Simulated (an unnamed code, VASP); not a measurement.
# Cross-check of Ni (Ni wire along [100], 16 atoms a period) between VASP and the unnamed code

Aim: how closely do two programs agree when they are given the same cell, functional and k mesh? The cell is taken from a series of runs on this material, whose earlier steps may have relaxed, scaled, displaced or heated it; both programs get it as it stands.

Method: plane waves, with VASP 6.6.1 beside it; PBEsol, in the unnamed code.

**1. Set-up**

The cell holds 16 atoms: 16 Ni. Its edges and angles: a = 13.840 Å, b = 12.080 Å, c = 2.424 Å, α = 90.0°, β = 90.0°, γ = 90.0°. Vacuum lies along a and b. The structure's axis is c.

**2. The unnamed code: single point, PBEsol**

The unnamed code runs on its default PAW (the set named soft_2) files.

A single point takes one fixed geometry, so differences don't come from the geometry; what else differs is listed under the comparison.

The input, input.yaml:

```yaml
crystal:
  lattice:
    - [13.84, 0.0, 0.0]
    - [0.0, 12.08, 0.0]
    - [0.0, 0.0, 2.4238224731]
  atoms:
    - { symbol: Ni, position: [0.215564183, 0.406887617, 0.0], spin: 0.8 }
    - { symbol: Ni, position: [0.322396368, 0.249492111, 0.0], spin: 0.77 }
    - { symbol: Ni, position: [0.304514778, 0.578091262, 0.0], spin: 0.74 }
    - { symbol: Ni, position: [0.520782534, 0.416698025, 0.0], spin: 0.71 }
    - { symbol: Ni, position: [0.512957695, 0.755362467, 0.0], spin: 0.74 }
    - { symbol: Ni, position: [0.627249477, 0.25246354, 0.0], spin: 0.73 }
    - { symbol: Ni, position: [0.618910224, 0.589975467, 0.0], spin: 0.72 }
    - { symbol: Ni, position: [0.828446994, 0.433961875, 0.0], spin: 0.74 }
    - { symbol: Ni, position: [0.36606219, 0.414512797, 0.5], spin: 0.68 }
    - { symbol: Ni, position: [0.361206695, 0.74020036, 0.5], spin: 0.76 }
    - { symbol: Ni, position: [0.474391194, 0.246141869, 0.5], spin: 0.7 }
    - { symbol: Ni, position: [0.463092861, 0.583741494, 0.5], spin: 0.76 }
    - { symbol: Ni, position: [0.676111298, 0.423014456, 0.5], spin: 0.79 }
    - { symbol: Ni, position: [0.664770323, 0.755287663, 0.5], spin: 0.75 }
    - { symbol: Ni, position: [0.780071249, 0.267420604, 0.5], spin: 0.74 }
    - { symbol: Ni, position: [0.772142457, 0.595357666, 0.5], spin: 0.74 }
magnetization:
  spin_polarized: true
kpoints:
  mp_grid: { grid: [1, 1, 25] }
  band_path: { path: ["Γ", Z], npoints: 50 }
scf:
  occupations: { method: fermi_dirac, width: 0.05 }
hamiltonian:
  xc: pbesol
```

The run is started by

```
$ dft run input.yaml --threads 4 --pin off --max-ram 16384MiB --backend cpu --events-out ev --progress --plain --runs-dir out
```

Numbers of over 12 decimals in the logs are rounded to 6 here.

Log:

```text
Engine: dft, aarch64-unknown-linux-gnu
Pseudopotentials: kind: paw
Pseudopotential: Ni, paw, valence charge 18, recommended cutoff 420 eV (normal), Ni.paw
Functional definition: PBEsol
  exchange = pbesol_x
  correlation = pbesol_c
Crystal: 16 atoms, lattice volume = 405.232 Å³
Basis set: ecut = 420 eV, 7851 PW (Γ)
Bands: 180, of which v1, the nominal top of the filled ones, is band 144 counted from 1 (143 counted from 0)
Symmetry: 2 space group operations
Space group: Pm (ITA 6), of the structure as read, at distance tolerance 7.4e-5 Å
Magnetic group: BNS 6.18 (UNI 25), of the structure as read, at distance tolerance 7.4e-5 Å
k-points: 13 of 25
Non-local potential: Ni, projectors of the file, l = 0: 3, l = 1: 2, l = 2: 3, l = 3: 1
PAW form: soft (Blöchl's): semilocal exchange-correlation on the pseudo side does not see the compensation charge
PAW frozen core: Ni, regenerated for the run's functional, and the local potential with it (the file was generated under x = pbe(κ = 0.804, μ = 0.219515), c = pbe(β = 0.066725))
PAW one-centre angular grid: Ni, 590 points (default); XC on 64 Gauss nodes
Initial density: superposition of atomic densities (neutral atoms: chi_scale 0, normalization atom)
Starting moments: Σ|m| = 11.87 μB on 16 of 16 sites
Initial wavefunctions: pseudopotential atomic-orbital guess
Functional: x = pbesol(κ = 0.804, μ = 0.123457), c = pbesol(β = 0.046)
SCF iter   1: F=—  HF=-92852.928494 eV  |F-HF|=—  |Δ(HF+E_count)|=         —  Δρ=4.13e-2 (↑2.30e-2 ↓4.13e-2)  dr2=2.20e1  dr2_m=2.61e0  M=13.997 μB ∫|m|=14.654 μB  β_m=0.30  ethr=3.10e-3  ⟨swp⟩=7.0  Hψ=19598  notcnv=0  defer=322
Mixer restart at iter 1: flushing history
preconditioner: auto → LDOS  [metal: Δε(μ)=0.002 eV  Ē_g=6.830 eV  σ=0.050 eV  W_gap=0.01  n_scr=86 (ndim 8)  ℏωp=23.3 eV  f_vac=0.473  D(μ)=36.42/eV (n_scr^D=456)]
spin=Collinear: LDOS preconditioning applied to the charge; magnetization (m = ρ↑ − ρ↓) channel mixes plain (no charge-response kernel on spin).
SCF iter   2: F=—  HF=-92853.469246 eV  |F-HF|=—  |Δ(HF+E_count)|=   5.41e-1  Δρ=2.86e-2 (↑2.86e-2 ↓1.04e-2)  dr2=4.58e0  dr2_m=7.77e-1  M=13.101 μB ∫|m|=14.002 μB  β_m=0.33  ethr=3.10e-3  ⟨swp⟩=2.2  Hψ=7819  notcnv=0  defer=486
SCF iter   3: F=—  HF=-92859.988843 eV  |F-HF|=—  |Δ(HF+E_count)|=    6.52e0  Δρ=1.21e-2 (↑1.21e-2 ↓8.27e-3)  dr2=7.84e-1  dr2_m=2.80e-1  M=12.847 μB ∫|m|=13.917 μB  β_m=0.44  ethr=1.59e-3  ⟨swp⟩=2.9  Hψ=7749  notcnv=0  defer=507
SCF iter   4: F=—  HF=-92865.261123 eV  |F-HF|=—  |Δ(HF+E_count)|=    5.27e0  Δρ=7.59e-3 (↑5.18e-3 ↓7.59e-3)  dr2=4.52e-1  dr2_m=2.19e-2  M=12.001 μB ∫|m|=13.321 μB  β_m=0.71  ethr=2.72e-4  ⟨swp⟩=3.0  Hψ=7332  notcnv=0  defer=507
SCF iter   5: F=—  HF=-92867.109289 eV  |F-HF|=—  |Δ(HF+E_count)|=    1.85e0  Δρ=7.95e-3 (↑2.41e-3 ↓7.95e-3)  dr2=2.55e-1  dr2_m=4.03e-2  M=11.452 μB ∫|m|=12.919 μB  β_m=0.85  ethr=1.57e-4  ⟨swp⟩=2.6  Hψ=7246  notcnv=0  defer=507
SCF iter   6: F=—  HF=-92867.266781 eV  |F-HF|=—  |Δ(HF+E_count)|=   1.57e-1  Δρ=6.74e-3 (↑2.71e-3 ↓6.74e-3)  dr2=2.14e-1  dr2_m=2.24e-2  M=11.252 μB ∫|m|=12.716 μB  β_m=0.78  ethr=8.84e-5  ⟨swp⟩=2.1  Hψ=7669  notcnv=0  defer=529
SCF iter   7: F=—  HF=-92867.244992 eV  |F-HF|=—  |Δ(HF+E_count)|=   2.18e-2  Δρ=1.23e-3 (↑8.87e-4 ↓1.23e-3)  dr2=9.47e-3  dr2_m=1.23e-3  M=11.255 μB ∫|m|=12.727 μB  β_m=0.72  ethr=7.42e-5  ⟨swp⟩=2.0  Hψ=7089  notcnv=0  defer=529
SCF iter   8: F=—  HF=-92867.243280 eV  |F-HF|=—  |Δ(HF+E_count)|=   1.71e-3  Δρ=8.30e-4 (↑5.83e-4 ↓8.30e-4)  dr2=4.04e-3  dr2_m=4.16e-4  M=11.257 μB ∫|m|=12.729 μB  β_m=0.68  ethr=3.29e-6  ⟨swp⟩=3.0  Hψ=10279  notcnv=0  defer=529
SCF iter   9: F=—  HF=-92867.242796 eV  |F-HF|=—  |Δ(HF+E_count)|=   4.84e-4  Δρ=4.60e-4 (↑1.81e-4 ↓4.60e-4)  dr2=8.15e-4  dr2_m=1.90e-4  M=11.264 μB ∫|m|=12.732 μB  β_m=0.65  ethr=1.40e-6  ⟨swp⟩=2.0  Hψ=6794  notcnv=0  defer=529
SCF iter  10: F=—  HF=-92867.242775 eV  |F-HF|=—  |Δ(HF+E_count)|=   2.17e-5  Δρ=2.70e-4 (↑1.40e-4 ↓2.70e-4)  dr2=3.39e-4  dr2_m=3.79e-5  M=11.268 μB ∫|m|=12.735 μB  β_m=0.54  ethr=2.83e-7  ⟨swp⟩=2.0  Hψ=6746  notcnv=0  defer=529
SCF iter  11: F=—  HF=-92867.242716 eV  |F-HF|=—  |Δ(HF+E_count)|=   5.84e-5  Δρ=1.25e-4 (↑6.20e-5 ↓1.25e-4)  dr2=7.10e-5  dr2_m=8.66e-6  M=11.266 μB ∫|m|=12.733 μB  β_m=0.48  ethr=1.18e-7  ⟨swp⟩=2.0  Hψ=8402  notcnv=0  defer=529
SCF iter  12: F=—  HF=-92867.242699 eV  |F-HF|=—  |Δ(HF+E_count)|=   1.77e-5  Δρ=3.56e-5 (↑1.68e-5 ↓3.56e-5)  dr2=5.13e-6  dr2_m=8.92e-7  M=11.267 μB ∫|m|=12.733 μB  β_m=0.50  ethr=2.46e-8  ⟨swp⟩=2.0  Hψ=6695  notcnv=0  defer=529
SCF iter  13: F=—  HF=-92867.242697 eV  |F-HF|=—  |Δ(HF+E_count)|=   1.18e-6  Δρ=1.25e-5 (↑5.84e-6 ↓1.25e-5)  dr2=4.75e-7  dr2_m=1.94e-7  M=11.267 μB ∫|m|=12.733 μB  β_m=0.55  ethr=1.78e-9  ⟨swp⟩=2.0  Hψ=7671  notcnv=0  defer=529
[...]
NSCF: frozen V_eff on 51 k-points
SCF converged after 17 iterations
Magnetization: 11.2673 μB (149.6337 up, 138.3663 down)
Absolute magnetization: 12.7452 μB (∫|ρ↑−ρ↓|, with the PAW one-centre terms)
Spin contamination: 0.1603 ħ² per cell (⟨S²⟩ above its minimum at these occupations)
Per-site moments (μB) at R_I (Å): [(0.795828, 0.992811), (0.771261, 0.993536), (0.749091, 0.992811), (0.717012, 0.999827), (0.733335, 0.999827), (0.721860, 0.999827), (0.723513, 0.998512), (0.736565, 0.999827), (0.682864, 0.994099), (0.760843, 0.972712), (0.696362, 0.999827), (0.756159, 0.972712), (0.790787, 0.976411), (0.747630, 0.998512), (0.739952, 0.976411), (0.743519, 0.999827)]
Free energy (F): -92867.242698 eV
Harris-Foulkes:  -92867.242698 eV  (|F-HF|=1.47e-8)
Internal energy: -92866.959043 eV  (E = F + TS)
E sigma→0 (E₀):  -92867.100871 eV
Entropy (-TS):   -0.283655 eV (-17.728 meV/atom)
Fermi energy:    5.112584 eV
--- Per-component energies (eV) ---
  E_band       = -8232.767304
  E_kinetic    = 4513.300220
  E_local      = -222104.833180  (includes V_loc(G=0)·N_el)
  E_nonlocal   = 10223.361813
  E_hartree    = 104642.531349
  E_xc         = -1332.350318
  E_vxc        = -1723.323292  (∫ρ·V_xc dr)
  E_paw        = -25547.374987  (= ΣΔE_a)
  E_vpaw       = -8426.306113  (= ΣTr[D̂ρ^β])
  E_aug_tail   = 0.008435  (compensation charges beyond the density's cutoff)
  E_ewald      = 36735.241003
  E_core_change = 3.156622  (= ΣΔE_core)
  E_smearing   = -0.283655  (= −TS)
  E_closure    = -0.000000  (closes the sum)
  Σ components = -92867.242698   (vs F -92867.242698, Δ=0.00e0)
--- Band table (eV; the first three rows and the last of 26) ---
  k-point 0 ↑: bands = [... 140 lower, 4.3371, 4.3675, 4.3888, 4.4007, 4.4308, 4.4731, 4.4877, 4.5201, ... 32 higher]
  k-point 1 ↑: bands = [... 140 lower, 4.3374, 4.3615, 4.3855, 4.3966, 4.4128, 4.4525, 4.4716, 4.4990, ... 32 higher]
  k-point 2 ↑: bands = [... 140 lower, 4.3044, 4.3228, 4.3580, 4.3805, 4.4094, 4.4300, 4.4354, 4.4622, ... 32 higher]
  k-point 12 ↓: bands = [... 140 lower, 5.4347, 5.4435, 5.5760, 5.6278, 6.5580, 6.5974, 6.7791, 6.8357, ... 32 higher]
```

It took 6.4 min on 4 threads of Arm Neoverse V1, shared host; peak memory 4.3 GiB.

(Continued in part 2 of 2.)

[Lines on the potential files, build, host, timing and source positions are cut from VASP's logs without a mark.]

[Logs are printed without paths, hosts, clocks, repeated set-up lines and the standing remarks that a program may print on its own settings, such as how far it seeks lower states.]

[Hosts, paths, dates, database ids (printed as entryN), source tags and the programs' standing remarks are cut or masked in the printed files.]

[VASP runs that did not converge can be left out without a line of their own.]
